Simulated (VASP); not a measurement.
# BeC2 (I4/mmm) in VASP: vibrations by perturbation theory with PBEsol

Aim: the vibrations by perturbation theory of BeC2 with PBEsol.

Everything below comes from runs of VASP 6.6.1. Logs are shortened: lines on timing, memory, paths and dates and some standing lists are left out, and cuts for length are marked.

**1. The cell of the first run**

It takes space group I4/mmm (No. 139, tetragonal). Conventional cell: a = 3.611 Å, b = 3.611 Å, c = 4.668 Å, α = 90.00°, β = 90.00°, γ = 90.00°. Within 2.3 Å of Be (site symmetry 4/mmm) lie 2 C at 1.71 Å. Within 1.8 Å of C (site symmetry 4mm) lie 1 C at 1.25 Å and 1 Be at 1.71 Å.

**2. Vibrations by perturbation theory, PBEsol**

Contents of INCAR:

```
ALGO = Normal
EDIFF = 1E-8
ENCUT = 520
GGA = PS
IBRION = 8
ISIF = 2
ISMEAR = 0
LASPH = T
LCHARG = T
LEPSILON = T
LREAL = F
LWAVE = F
NELM = 80
NSW = 1
PREC = Accurate
SIGMA = 0.01
```

Contents of KPOINTS:

```
k-points
0
Gamma
  12 12 12
```

Contents of POSCAR:

```
BeC2
1.0
   -1.8052731496      1.8052731496      2.3338168678
    1.8052731496     -1.8052731496      2.3338168678
    1.8052731496      1.8052731496     -2.3338168678
Be C
1 2
Direct
    0.0000000000      0.0000000000      0.0000000000
    0.6339859778      0.6339859778      0.0000000000
    0.3660140222      0.3660140222      0.0000000000
```

Potentials or basis: VASP PAW PBE potentials, release 64 (Be, C).

Run with:

```sh
$ cat potpaw_PBE.64/Be/POTCAR potpaw_PBE.64/C/POTCAR > POTCAR
$ mpirun -np 1 vasp_std > vasp.out
```

OUTCAR:

```text
EDIFF = 1E-8
   ENCUT = 520
   GGA = PS
   IBRION = 8
   ISIF = 2
   ISMEAR = 0
   LASPH = T
   LEPSILON = T
   LREAL = F
   NELM = 80
   NSW = 1
   PREC = Accurate

 ion  position               nearest neighbor table
   1  0.000  0.000  0.000-   2 1.71   3 1.71
   2  0.634  0.634  0.000-   3 1.25   1 1.71
   3  0.366  0.366  0.000-   2 1.25   1 1.71

  LATTYP: Found a body centered tetragonal cell.
 ALAT       =     3.6105462992
 C/A-ratio  =     1.2927776987

  Lattice vectors:

 A1 = (  -1.8052731496,   1.8052731496,   2.3338168678)
 A2 = (   1.8052731496,  -1.8052731496,   2.3338168678)
 A3 = (   1.8052731496,   1.8052731496,  -2.3338168678)

Analysis of symmetry for initial positions (statically):
=====================================================================
 Subroutine PRICEL returns:
 Original cell was already a primitive cell.

 Routine SETGRP: Setting up the symmetry group for a
 body centered tetragonal supercell.

 Subroutine GETGRP returns: Found 16 space group operations
 (whereof 16 operations were pure point group operations)
 out of a pool of 16 trial point group operations.

The static configuration has the point symmetry D_4h.

Analysis of symmetry for dynamics (positions and initial velocities):
=====================================================================
 Subroutine PRICEL returns:
 Original cell was already a primitive cell.

 Routine SETGRP: Setting up the symmetry group for a
 body centered tetragonal supercell.

 Subroutine GETGRP returns: Found 16 space group operations
 (whereof 16 operations were pure point group operations)
 out of a pool of 16 trial point group operations.
[... 551 lines left out ...]
          XX          YY          ZZ          XY          YZ          ZX
  --------------------------------------------------------------------------------
  x     0.00000     0.00000     0.00000     0.00000     0.00000     0.00000
  y     0.00000     0.00000     0.00000     0.00000     0.00000     0.00000
  z     0.00000     0.00000     0.00000     0.00000     0.00000     0.00000

 PIEZOELECTRIC TENSOR (including local field effects)  for field in x, y, z        (C/m^2)
          XX          YY          ZZ          XY          YZ          ZX
  --------------------------------------------------------------------------------
  x     0.00000     0.00000     0.00000     0.00000     0.00000     0.00000
  y     0.00000     0.00000     0.00000     0.00000     0.00000     0.00000
  z     0.00000     0.00000     0.00000     0.00000     0.00000     0.00000

 BORN EFFECTIVE CHARGES (including local field effects) (in |e|, cummulative output)
 ---------------------------------------------------------------------------------
 ion    1
    1     2.72820     0.00000     0.00000
    2     0.00000     2.72820     0.00000
    3     0.00000     0.00000     1.78145
 ion    2
    1    -1.36410     0.00000     0.00000
    2     0.00000    -1.36410     0.00000
    3     0.00000     0.00000    -0.89072
 ion    3
    1    -1.36410     0.00000     0.00000
    2    -0.00000    -1.36410     0.00000
    3     0.00000     0.00000    -0.89072

 INTERNAL STRAIN TENSOR FOR ION    3 for displacements in x,y,z  (eV/Angst):
          X           Y           Z          XY          YZ          ZX
  --------------------------------------------------------------------------------
  x     0.00000     0.00000     0.00000     0.00000     0.00000    -1.54727
  y     0.00000     0.00000     0.00000     0.00000    -2.07358     0.00000
  z     0.65356     0.65356    74.03667     0.00000     0.00000     0.00000

 SECOND DERIVATIVES (NOT SYMMETRIZED)
 ------------------------------------
               1X          1Y          1Z          2X          2Y          2Z          3X          3Y          3Z
  1X     3.865248    0.000000    0.000000   -1.932624    0.000000    0.000000   -1.932624    0.000000    0.000000
  1Y     0.000000    3.865248    0.000000    0.000000   -1.932624    0.000000    0.000000   -1.932624    0.000000
  1Z     0.000000    0.000000  -27.685619   -0.000000    0.000000   13.842809   -0.000000   -0.000000   13.842809
  2X    -1.931472    0.000000    0.000000   -2.945226    0.000000    0.000000    4.876697    0.000000    0.000000
  2Y     0.000000   -1.931472    0.000000    0.000000   -2.945226    0.000000    0.000000    4.876697    0.000000
  2Z     0.000000   -0.000000   13.841245    0.000000    0.000000  -92.366596    0.000000    0.000000   78.525351
  3X    -1.931472    0.000000    0.000000    4.876697    0.000000    0.000000   -2.945226    0.000000    0.000000
  3Y     0.000000   -1.931472    0.000000    0.000000    4.876697    0.000000    0.000000   -2.945226    0.000000
  3Z     0.000000   -0.000000   13.841245    0.000000    0.000000   78.525351    0.000000    0.000000  -92.366596

 Eigenvectors and eigenvalues of the dynamical matrix
 ----------------------------------------------------

   1 f  =   58.968753 THz   370.511600 2PiTHz 1966.985862 cm-1   243.875055 meV
             X         Y         Z           dx          dy          dz
      0.000000  0.000000  0.000000    -0.000000   -0.000000   -0.000000
      0.000000  0.000000  2.959214     0.000000    0.000000   -0.707107
      0.000000  0.000000  1.708419    -0.000000   -0.000000    0.707107
[... 43 lines left out ...]
   9 f/i=   12.004718 THz    75.427867 2PiTHz  400.434285 cm-1    49.647502 meV
             X         Y         Z           dx          dy          dz
      0.000000  0.000000  0.000000    -0.813355    0.256399    0.000000
      0.000000  0.000000  2.959214     0.352181   -0.111020    0.000000
      0.000000  0.000000  1.708419     0.352181   -0.111020    0.000000

--------------------------------------------------------------------------------------------------------

 MACROSCOPIC STATIC DIELECTRIC TENSOR IONIC CONTRIBUTION
 ------------------------------------------------------
          -0.000000    -0.000000     0.000000
          -0.000000     0.000000     0.000000
           0.000000     0.000000     0.681808
 ------------------------------------------------------

 ELASTIC MODULI CONTR FROM IONIC RELAXATION (kBar)
 Direction    XX          YY          ZZ          XY          YZ          ZX
 --------------------------------------------------------------------------------
 XX          -0.2633     -0.2633    -29.8223      0.0000     -0.0000      0.0000
 YY          -0.2633     -0.2633    -29.8223      0.0000     -0.0000      0.0000
 ZZ         -29.8223    -29.8223  -3378.3151      0.0000     -0.0000      0.0000
 XY           0.0000      0.0000      0.0000      0.0000      0.0000      0.0000
 YZ          -0.0000     -0.0000     -0.0000      0.0000    -57.8971      0.0000
 ZX           0.0000      0.0000      0.0000      0.0000      0.0000    -32.2364
 --------------------------------------------------------------------------------

 PIEZOELECTRIC TENSOR IONIC CONTR  for field in x, y, z        (C/m^2)
          XX          YY          ZZ          XY          YZ          ZX
  --------------------------------------------------------------------------------
  x     0.00000     0.00000     0.00000     0.00000    -0.00000     0.00000
  y     0.00000     0.00000     0.00000     0.00000     0.00000    -0.00000
  z     0.00000     0.00000     0.00000     0.00000    -0.00000    -0.00000
```

OSZICAR:

```text
N       E                     dE             d eps       ncg     rms          rms(c)
DAV:   1     0.164001121476E+02    0.16400E+02   -0.51861E+03  2958   0.977E+02
DAV:   2    -0.212312801111E+02   -0.37631E+02   -0.36012E+02  4218   0.160E+02
DAV:   3    -0.227220438815E+02   -0.14908E+01   -0.14881E+01  3784   0.343E+01
DAV:   4    -0.227316094191E+02   -0.95655E-02   -0.95623E-02  4536   0.303E+00
[... 186 lines left out ...]
RMM:   9    -0.139125839166E+00    0.49150E-06   -0.11231E-08  5350   0.447E-04    0.706E-05
RMM:  10    -0.139125946281E+00   -0.10712E-06   -0.11243E-08  5276   0.213E-04    0.954E-06
RMM:  11    -0.139125909041E+00    0.37240E-07   -0.67041E-09  5576   0.116E-04    0.432E-06
RMM:  12    -0.139125936709E+00   -0.27668E-07    0.13838E-08  5576   0.105E-04    0.564E-07
RMM:  13    -0.139125938663E+00   -0.19546E-08    0.18634E-10  4944   0.101E-04    0.292E-07
 Linear response finished
```

stdout:

```text
POSCAR found type information on POSCAR BeC
 POSCAR found :  2 types and       3 ions
 scaLAPACK will be used
 -----------------------------------------------------------------------------
|                                                                             |
|                                                                             |
[... 47 lines left out ...]
 first order change of Fermi-energy   0.50229E-04
 force on displaced ion       2 direction 1 :  -2.945   0.000  -0.002
 Born effective charge ion    2 direction 1 :  -1.365   0.000   0.000
 Linear response progress:
 first order change of Fermi-energy   0.83584E+01
 force on displaced ion       2 direction 3 :  -0.000  -0.000 -92.367
 Born effective charge ion    2 direction 3 :   0.000   0.000  -0.888
 Born effective charges drift removed
 Linear response finished
```

It took 7.3 min on 1 thread of Intel Xeon 6975P-C (Granite Rapids), shared host; peak memory 0.43 GiB.

Results:

```
Electronic dielectric tensor (diagonal) : 6.12, 6.12, 7.65
Born charges (mean of the diagonal)     : Be +2.41; C -1.21 e
Highest phonon frequency at Γ           : 1967 cm⁻¹
Most unstable mode                      : 400i cm⁻¹
```

Phonon frequencies in cm⁻¹ (negative: imaginary):
```tsv
q point	frequencies
(0.000, 0.000, 0.000)	-400 -400 0 0 0 421 421 1072 1967
```

Electronic dielectric tensor:
```
6.12 0.00 0.00
0.00 6.12 0.00
0.00 0.00 7.65
```

Born effective charge tensors (e):
atom 1, Be
```
2.73 0.00 0.00
0.00 2.73 0.00
0.00 0.00 1.78
```
atom 2, C
```
-1.36  0.00  0.00
 0.00 -1.36  0.00
 0.00  0.00 -0.89
```
atom 3, C
```
-1.36  0.00  0.00
 0.00 -1.36  0.00
 0.00  0.00 -0.89
```

Caveat: some modes are imaginary.
